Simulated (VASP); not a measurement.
**A VASP study of SiNi3 (LDA): structure first, properties next**

What structure does SiNi3 take at this level, and what are its properties? The steps: magnetic order: ferromagnetic, magnetic order: antiferromagnetic within the cell, magnetic order: antiferromagnetic, q = (0, 0, 1/2), magnetic order: antiferromagnetic, q = (1/2, 1/2, 1/2), magnetic order: antiferromagnetic, q = (1/2, 1/2, 0), the orders side by side, relaxing cell and atoms (LDA), second relaxation, single point with fields (LDA), bands along the symmetry lines (LDA), density of states (LDA), volume scan with LDA, fit for LDA, independent-particle dielectric function (LDA) and bands along the symmetry lines (LDA), changed input. The start is a computed cell from the Materials Project.

Program: VASP 6.6.1. Level of theory: LDA, spin-polarised from a ferromagnetic start; plane waves and PAW (Si, Ni), in the first sound run; inputs show where later runs differ. Results are calculated unless marked as measured.

## 1. The starting structure

The structure is cubic, space group Pm-3m (No. 221). Conventional cell: a = 3.464 Å, b = 3.464 Å, c = 3.464 Å, α = 90.00°, β = 90.00°, γ = 90.00°. Nearest to Si lie 12 Ni at 2.45 Å. Ni has 4 Si at 2.45 Å and 8 Ni at 2.45 Å nearest. Farther neighbours are not listed.

As a file:

```xyz
4
Lattice="3.4637 0.0000 0.0000 0.0000 3.4637 0.0000 0.0000 0.0000 3.4637" Properties=species:S:1:pos:R:3 pbc="T T T"
Si    0.0000    0.0000    0.0000
Ni    0.0000    1.7319    1.7319
Ni    1.7319    1.7319    0.0000
Ni    1.7319    0.0000    1.7319
```

## 2. Magnetic order: ferromagnetic

The properties of a magnet depend on its order, so a few collinear patterns are compared first on the cell as listed, beginning with all moments parallel. LDA, the lowest rung, knows the local density alone.

INCAR

```
SYSTEM = SiNi3
PREC = Accurate
ENCUT = 400
EDIFF = 1E-06
NELM = 100
ISMEAR = 1
SIGMA = 0.2
LREAL = .FALSE.
ALGO = Normal
GGA = CA
NBANDS = 27
ISPIN = 2
MAGMOM = 0 1 1 1
LASPH = .TRUE.
LMAXMIX = 4
LORBIT = 11
LWAVE = .FALSE.
LCHARG = .FALSE.
KPAR = 8
ISIF = 2
```

POSCAR

```
SiNi3
1.0
    3.4637400600      0.0000000000      0.0000000000
    0.0000000000      3.4637400600      0.0000000000
    0.0000000000      0.0000000000      3.4637400600
Si Ni
1 3
Direct
    0.0000000000      0.0000000000      0.0000000000
    0.0000000000      0.5000000000      0.5000000000
    0.5000000000      0.5000000000      0.0000000000
    0.5000000000      0.0000000000      0.5000000000
```

KPOINTS

```
Automatic mesh
0
Gamma
7 7 7
0 0 0
```

PAW data sets: Si and Ni (LDA family, release 64).

Command:

```bash
$ mpirun -np 8 vasp_std
```

Log:

```text
[banner, memory and clock lines left out]
running    8 mpi-ranks, on    1 nodes
 distrk:  each k-point on    1 cores,    8 groups
 distr:  one band on    1 cores,    1 groups

 POSCAR found type information on POSCAR SiNi
 POSCAR found :  2 types and       4 ions
|                                                                             |
|           W    W    AA    RRRRR   N    N  II  N    N   GGGG   !!!           |
|           W    W   A  A   R    R  NN   N  II  NN   N  G    G  !!!           |
|           W    W  A    A  R    R  N N  N  II  N N  N  G       !!!           |
|           W WW W  AAAAAA  RRRRR   N  N N  II  N  N N  G  GGG   !            |
|           WW  WW  A    A  R   R   N   NN  II  N   NN  G    G                |
|           W    W  A    A  R    R  N    N  II  N    N   GGGG   !!!           |
|                                                                             |
|     For optimal performance we recommend to set                             |
|       NCORE = 2 up to number-of-cores-per-socket                            |
|     NCORE specifies how many cores store one orbital (NPAR=cpu/NCORE).      |
|     This setting can greatly improve the performance of VASP for DFT.       |
|     The default, NCORE=1 might be grossly inefficient on modern             |
|     multi-core architectures or massively parallel machines. Do your        |
|     Unfortunately you need to use the default for GW and RPA                |
|     calculations (for HF NCORE is supported but not extensively tested      |
|     yet).                                                                   |
|                                                                             |

 LDA part: xc-table for (Slater(with rela. corr.)+CA(PZ))
 , standard interpolation
 POSCAR, INCAR and KPOINTS ok, starting setup
 FFT: planning ... GRIDC
 FFT: planning ... GRID_SOFT
 FFT: planning ... GRID
 WAVECAR not read
 entering main loop
       N       E                     dE             d eps       ncg     rms          rms(c)
DAV:   1     0.179591778231E+03    0.17959E+03   -0.12296E+04  2200   0.138E+03
DAV:   2    -0.206884789438E+02   -0.20028E+03   -0.18729E+03  2160   0.288E+02
DAV:   3    -0.313213350760E+02   -0.10633E+02   -0.10124E+02  2434   0.844E+01
DAV:   4    -0.315115247204E+02   -0.19019E+00   -0.18977E+00  2462   0.107E+01
DAV:   5    -0.315173042925E+02   -0.57796E-02   -0.57790E-02  2522   0.170E+00    0.215E+01
DAV:   6    -0.315264299162E+02   -0.91256E-02   -0.28835E+01  2553   0.991E+01    0.176E+01
DAV:   7    -0.280040161374E+02    0.35224E+01   -0.10403E+01  2597   0.556E+01    0.422E+00
DAV:   8    -0.279193027201E+02    0.84713E-01   -0.28945E-01  2678   0.447E+00    0.150E+00
DAV:   9    -0.279047587420E+02    0.14544E-01   -0.14896E-02  3121   0.147E+00    0.664E-01
DAV:  10    -0.279030343367E+02    0.17244E-02   -0.11122E-03  2684   0.347E-01    0.351E-01
DAV:  11    -0.279020202628E+02    0.10141E-02   -0.32190E-04  2760   0.303E-01    0.891E-02
DAV:  12    -0.279020211997E+02   -0.93694E-06   -0.12100E-04  2692   0.976E-02    0.487E-02
DAV:  13    -0.279020224284E+02   -0.12286E-05   -0.81950E-06  2471   0.398E-02    0.106E-02
DAV:  14    -0.279020221009E+02    0.32749E-06   -0.99960E-07  1841   0.822E-03
   1 F= -.27902022E+02 E0= -.27904458E+02  d E =0.730792E-02  mag=    -0.0000
```

Wall time 11 s (8 MPI ranks of AMD EPYC 7R43, shared host); peak memory 0.98 GiB; 80 s of CPU time.

Lines that name or quote the potential files are left out of all logs, and their timing lines are given in words.

OUTCAR, selected parts (step 2):

```text
ion  position               nearest neighbor table
   1  0.000  0.000  0.000-   2 2.45   3 2.45   4 2.45   2 2.45   4 2.45   2 2.45   3 2.45   2 2.45
                             3 2.45   4 2.45   4 2.45   3 2.45
   2  0.000  0.500  0.500-   1 2.45   3 2.45   4 2.45   1 2.45   3 2.45   1 2.45   4 2.45   1 2.45
                             3 2.45   4 2.45   3 2.45   4 2.45
   3  0.500  0.500  0.000-   1 2.45   2 2.45   4 2.45   2 2.45   4 2.45   1 2.45   4 2.45   4 2.45
                             1 2.45   2 2.45   2 2.45   1 2.45
   4  0.500  0.000  0.500-   1 2.45   2 2.45   3 2.45   1 2.45   3 2.45   2 2.45   3 2.45   3 2.45
                             1 2.45   2 2.45   1 2.45   2 2.45

  LATTYP: Found a simple cubic cell.
 ALAT       =     3.4637400600

 Subroutine GETGRP returns: Found 48 space group operations
 (whereof 48 operations were pure point group operations)

The static configuration has the point symmetry O_h .

 Found     20 irreducible k-points:

   k-points           NKPTS =     20   k-points in BZ     NKDIM =     20   number of bands    NBANDS=     27

   dimension x,y,z NGX =    24 NGY =   24 NGZ =   24
   dimension x,y,z NGXF=    48 NGYF=   48 NGZF=   48

   ENCUT  =  400.0 eV  29.40 Ry    5.42 a.u.   5.65  5.65  5.65*2*pi/ulx,y,z

   NELECT =      34.0000    total number of electrons

 k-points in reciprocal lattice and weights: Automatic mesh
   0.00000000  0.00000000  0.00000000       0.003
   0.14285714  0.00000000  0.00000000       0.017
   0.28571429  0.00000000  0.00000000       0.017
   0.42857143  0.00000000  0.00000000       0.017
   0.14285714  0.14285714  0.00000000       0.035
   0.28571429  0.14285714  0.00000000       0.070
   0.42857143  0.14285714  0.00000000       0.070
   0.28571429  0.28571429  0.00000000       0.035
   0.42857143  0.28571429  0.00000000       0.070
[...]
0.42857143  0.42857143  0.28571429       0.070
   0.42857143  0.42857143  0.42857143       0.023

 average (electrostatic) potential at core
       1 -80.2105       2 -80.1700       3 -80.1700       4 -80.1700

 E-fermi :  10.9671

 spin component 1
 k-point     1 :       0.0000    0.0000    0.0000
  band No.  band energies     occupation
    ...
     12      10.1069      1.00000
     13      10.1069      1.00000
     14      10.3536      1.00006
     15      10.3536      1.00006
     16      10.6847      1.03133
     17      11.0144      0.30612
     18      11.0144      0.30612
     19      11.0144      0.30612
     20      16.1360      0.00000
     21      17.5462      0.00000
    ...

 k-point     2 :       0.1429    0.0000    0.0000
  band No.  band energies     occupation
    ...
     12      10.1681      1.00000
     13      10.1681      1.00000
     14      10.3278      1.00003
     15      10.3565      1.00007
     16      10.5810      1.00994
     17      11.0146      0.30521
     18      11.5272     -0.00027
     19      11.5272     -0.00027
     20      16.4936      0.00000
     21      17.4864      0.00000
    ...

 k-point     3 :       0.2857    0.0000    0.0000
  band No.  band energies     occupation
    ...
     12       9.9191      1.00000
     13       9.9191      1.00000
     14      10.0344      1.00000
     15      10.2255      1.00000
     16      10.4182      1.00036
     17      11.0152      0.30288
     18      12.7998     -0.00000
     19      12.7998     -0.00000
     20      16.5423      0.00000
     21      17.3281      0.00000
    ...

 k-point     4 :       0.4286    0.0000    0.0000
  band No.  band energies     occupation
    ...
     12       9.6361      1.00000
     13       9.6361      1.00000
     14       9.7006      1.00000
     15       9.8575      1.00000
     16      10.4206      1.00039
     17      11.0154      0.30193
     18      14.3218     -0.00000
     19      14.3218     -0.00000
     20      16.4330      0.00000
     21      16.8664      0.00000
    ...

 k-point     5 :       0.1429    0.1429    0.0000
  band No.  band energies     occupation
    ...
     13      10.1622      1.00000
     14      10.1882      1.00000
     15      10.4710      1.00126
     16      10.4740      1.00135
     17      10.8879      0.80771
     18      11.4524     -0.00160
     19      12.0432     -0.00000
     20      16.8920      0.00000
     21      18.2814      0.00000
     22      18.5223      0.00000
    ...

 k-point     6 :       0.2857    0.1429    0.0000
  band No.  band energies     occupation
    ...
     13       9.8301      1.00000
     14      10.1196      1.00000
     15      10.2986      1.00001
     16      10.3351      1.00004
     17      10.8202      0.97136
     18      12.1059     -0.00000
     19      13.1907     -0.00000
     20      16.7417      0.00000
     21      16.9825      0.00000
     22      18.5587      0.00000
    ...

  Total       -1.9969258     -1.9969258     -1.9969258      0.0000000     -0.0000000      0.0000000
  in kB      -76.9904085    -76.9904085    -76.9904085      0.0000000     -0.0000000      0.0000000
  external PRESSURE =     -76.9904085 kB  Pullay stress =       0.0000000 kB

  energy-cutoff  :      400.00
  volume of cell :       41.56
      direct lattice vectors                 reciprocal lattice vectors
     3.463740060  0.000000000  0.000000000     0.288705267  0.000000000  0.000000000
     0.000000000  3.463740060  0.000000000     0.000000000  0.288705267  0.000000000
     0.000000000  0.000000000  3.463740060     0.000000000  0.000000000  0.288705267

 POSITION                                       TOTAL-FORCE (eV/Angst)
 -----------------------------------------------------------------------------------
      0.00000      0.00000      0.00000         0.000000      0.000000      0.000000
      0.00000      1.73187      1.73187         0.000000      0.000000      0.000000
      1.73187      1.73187      0.00000         0.000000      0.000000      0.000000
      1.73187      0.00000      1.73187         0.000000      0.000000      0.000000
 -----------------------------------------------------------------------------------
    total drift:                                0.000000     -0.000000     -0.000000

  FREE ENERGIE OF THE ION-ELECTRON SYSTEM (eV)
  ---------------------------------------------------
  free  energy   TOTEN  =       -27.9020221009 eV

  energy  without entropy=      -27.9093300244  energy(sigma->0) =      -27.90445808

 total charge
# of ion       s       p       d       tot
------------------------------------------
    1        0.736   0.842   0.000   1.577
    2        0.505   0.608   8.445   9.558
    3        0.505   0.608   8.445   9.558
    4        0.505   0.608   8.445   9.558
--------------------------------------------------
tot          2.252   2.666  25.334  30.252

 magnetization (x)
# of ion       s       p       d       tot
------------------------------------------
    1       -0.000  -0.000   0.000  -0.000
    2       -0.000  -0.000   0.000   0.000
    3       -0.000  -0.000   0.000   0.000
    4       -0.000  -0.000   0.000   0.000
--------------------------------------------------
tot         -0.000  -0.000   0.000   0.000

[... 6 further parts left out ...]
```

The k-mesh is coarse for a metal. At this level the cell is under a tension of 7.7 GPa, so at these settings it is away from equilibrium.

This step gave:

| Item | Value |
| --- | --- |
| SCF cycles | 14 |
| electrons | 34 |
| bands | 27 |
| irreducible k-points | 20 |
| symmetry operations | 48 |
| free energy (TOTEN) | -27.90 eV |
| energy at zero smearing | -27.90 eV |
| Fermi energy | 10.97 eV |
| pressure | -7.699 GPa |
| metallic | yes |

The spin moment in the PAW sphere vanishes on all atoms.

The moments fall under 0.1 μB, and the mesh shows no gap.

## 3. Magnetic order: antiferromagnetic within the cell

This step: LDA, spin-polarised from a ferrimagnetic start; plane waves and PAW (Si, Ni) (VASP 6.6.1).

Next, a pattern with opposite moments.

Changes to INCAR since step 2:

```diff
@@ -10,5 +10,5 @@
 GGA = CA
-NBANDS = 27
+NBANDS = 26
 ISPIN = 2
-MAGMOM = 0 1 1 1
+MAGMOM = 0 1 -1 1
 LASPH = .TRUE.
```

POSCAR is that of step 2.

KPOINTS is that of step 2.

Command:

```bash
$ mpirun -np 8 vasp_std
```

Log:

```text
[banner, memory and clock lines left out]
running    8 mpi-ranks, on    1 nodes
 distrk:  each k-point on    1 cores,    8 groups
 distr:  one band on    1 cores,    1 groups

 POSCAR found type information on POSCAR SiNi
 POSCAR found :  2 types and       4 ions
 [... a notice as in an earlier step ...]

 LDA part: xc-table for (Slater(with rela. corr.)+CA(PZ))
 , standard interpolation
 POSCAR, INCAR and KPOINTS ok, starting setup
 FFT: planning ... GRIDC
 FFT: planning ... GRID_SOFT
 FFT: planning ... GRID
 WAVECAR not read
 entering main loop
       N       E                     dE             d eps       ncg     rms          rms(c)
DAV:   1     0.177740863074E+03    0.17774E+03   -0.12425E+04  4248   0.143E+03
DAV:   2    -0.216067030006E+02   -0.19935E+03   -0.18699E+03  4162   0.293E+02
DAV:   3    -0.313443066027E+02   -0.97376E+01   -0.93454E+01  4664   0.846E+01
DAV:   4    -0.315124599623E+02   -0.16815E+00   -0.16783E+00  4778   0.104E+01
DAV:   5    -0.315176037078E+02   -0.51437E-02   -0.51432E-02  4932   0.166E+00    0.216E+01
DAV:   6    -0.314155774588E+02    0.10203E+00   -0.30998E+01  4860   0.102E+02    0.170E+01
DAV:   7    -0.280122070614E+02    0.34034E+01   -0.10812E+01  4944   0.588E+01    0.449E+00
DAV:   8    -0.281839824873E+02   -0.17178E+00   -0.10229E+00  5528   0.300E+01    0.584E+00
DAV:   9    -0.279100409056E+02    0.27394E+00   -0.36897E-01  4996   0.244E+01    0.109E+00
DAV:  10    -0.279035645100E+02    0.64764E-02   -0.52813E-02  4762   0.220E+00    0.469E-01
DAV:  11    -0.279024991826E+02    0.10653E-02   -0.22238E-03  6050   0.771E-01    0.253E-01
DAV:  12    -0.279020890746E+02    0.41011E-03   -0.28698E-04  5454   0.204E-01    0.111E-01
DAV:  13    -0.279020248426E+02    0.64232E-04   -0.10202E-04  5750   0.287E-01    0.484E-02
DAV:  14    -0.279020238461E+02    0.99641E-06   -0.23264E-05  4610   0.485E-02    0.178E-02
DAV:  15    -0.279020219886E+02    0.18576E-05   -0.34507E-06  4568   0.589E-02    0.614E-03
DAV:  16    -0.279020217757E+02    0.21291E-06   -0.81078E-07  2220   0.207E-02
   1 F= -.27902022E+02 E0= -.27904457E+02  d E =0.730609E-02  mag=    -0.0000
```

Elapsed: 14 s, on 8 MPI ranks; peak memory 1.1 GiB.

OUTCAR, selected parts (step 3):

```text
The static configuration has the point symmetry O_h .

 Found     40 irreducible k-points:

   k-points           NKPTS =     40   k-points in BZ     NKDIM =     40   number of bands    NBANDS=     26

   NELECT =      34.0000    total number of electrons

 E-fermi :  10.9674

 spin component 1
 k-point     1 :       0.0000    0.0000    0.0000
  band No.  band energies     occupation
    ...
     12      10.1067      1.00000
     13      10.1067      1.00000
     14      10.3540      1.00006
     15      10.3541      1.00006
     16      10.6851      1.03133
     17      11.0148      0.30563
     18      11.0149      0.30524
     19      11.0149      0.30524
     20      16.1360      0.00000
     21      17.5462      0.00000
    ...

 k-point     2 :       0.1429    0.0000    0.0000
  band No.  band energies     occupation
    ...
     12      10.1683      1.00000
     13      10.1684      1.00000
     14      10.3282      1.00003
     15      10.3570      1.00007
     16      10.5814      1.00995
     17      11.0152      0.30433
     18      11.5273     -0.00027
     19      11.5274     -0.00027
     20      16.4936      0.00000
     21      17.4865      0.00000
    ...

 k-point     3 :       0.0000    0.0000    0.1429
  band No.  band energies     occupation
    ...
     12      10.1683      1.00000
     13      10.1683      1.00000
     14      10.3283      1.00003
     15      10.3569      1.00007
     16      10.5814      1.00994
     17      11.0151      0.30472
     18      11.5274     -0.00027
     19      11.5274     -0.00027
     20      16.4936      0.00000
     21      17.4865      0.00000
    ...

 k-point     4 :       0.2857    0.0000    0.0000
  band No.  band energies     occupation
    ...
     12       9.9196      1.00000
     13       9.9196      1.00000
     14      10.0348      1.00000
     15      10.2259      1.00000
     16      10.4187      1.00036
     17      11.0158      0.30200
     18      12.7999     -0.00000
     19      12.7999     -0.00000
     20      16.5422      0.00000
     21      17.3281      0.00000
    ...

  Total       -2.0082208     -2.0082208     -2.0082985      0.0000000      0.0000000      0.0000000
  in kB      -77.4258826    -77.4258826    -77.4288772      0.0000000      0.0000000      0.0000000
  external PRESSURE =     -77.4268808 kB  Pullay stress =       0.0000000 kB

  FREE ENERGIE OF THE ION-ELECTRON SYSTEM (eV)
  ---------------------------------------------------
  free  energy   TOTEN  =       -27.9020217757 eV

  energy  without entropy=      -27.9093278652  energy(sigma->0) =      -27.90445714

 total charge
# of ion       s       p       d       tot
------------------------------------------
    1        0.736   0.842   0.000   1.577
    2        0.505   0.608   8.445   9.558
    3        0.505   0.608   8.444   9.558
    4        0.505   0.608   8.445   9.558
--------------------------------------------------
tot          2.252   2.666  25.334  30.252

 magnetization (x)
# of ion       s       p       d       tot
------------------------------------------
    1       -0.000  -0.000   0.000  -0.000
    2       -0.000  -0.000   0.000   0.000
    3        0.000  -0.000   0.000   0.000
    4       -0.000  -0.000   0.000   0.000
--------------------------------------------------
tot         -0.000  -0.000   0.000   0.000

[... 7 parts as in an earlier step ...]

[... 10 further parts left out ...]
```

Numbers from this step:

- SCF cycles: 16
- bands: 26
- irreducible k-points: 40
- symmetry operations: 16
- pressure: -7.743 GPa

The energy lies +0.0 meV an atom from the first pattern, a difference of sampling, since both runs hold the same state. The moments fall under 0.1 μB, and the mesh shows no gap.

(Continued in part 2 of 7.)

[Lines on the potential files, build, host, timing and source positions are cut from VASP's logs without a mark.]

[Logs are printed without paths, hosts, clocks, repeated set-up lines and the standing remarks that a program may print on its own settings, such as how far it seeks lower states.]

[Hosts, paths, dates, database ids (printed as entryN), source tags and the programs' standing remarks are cut or masked in the printed files.]

[A measured line is paired with the nearest computed mode of its activity, which favours agreement.]

[In band tables of VASP the shares of atoms and orbitals are scaled to a sum of 1 inside the atoms' spheres.]
